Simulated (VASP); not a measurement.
Input:

```
CELL_PARAMETERS angstrom
      4.61320     0.00000     0.00000
      0.00000     6.52405     0.00000
      0.00000     0.00000    24.35169
ATOMIC_POSITIONS crystal
  Na 0.00000 0.00000 0.37100
  Na 0.50000 0.50000 0.44267
  Na 0.00000 0.00000 0.55733
  Na 0.50000 0.50000 0.62900
  I  0.50000 0.00000 0.45550
  I  0.00000 0.50000 0.35423
  I  0.50000 0.00000 0.64577
  I  0.00000 0.50000 0.54450
```

Computed with PBE GGA, VASP's PBE PAW potentials (set 64) (plane waves; VASP 6.6.1). Numerical set-up: PREC = Normal, 400 eV cut-off, 5×3×1 Γ-centred mesh, Gaussian smearing of 0.050 eV, potentials Na_pv I.

Unless said otherwise, spin-orbit coupling is left out, though it shifts the bands of the heavy elements here.

**Question.** Estimate the energy per atom (σ→0), band gap (on the k-mesh) with the smallest direct gap where there is one.

**Answer.** 
```json
{
  "band gap (on the k-mesh)": "3.24 eV",
  "smallest direct gap (on the k-mesh)": "3.24 eV",
  "energy per atom (σ→0)": "-2.608 eV/atom"
}
```

The absolute energy has meaning only against runs of the same code, potentials and settings.

The cell is a thin slab with vacuum, built from NaI (rock salt): (110) face.
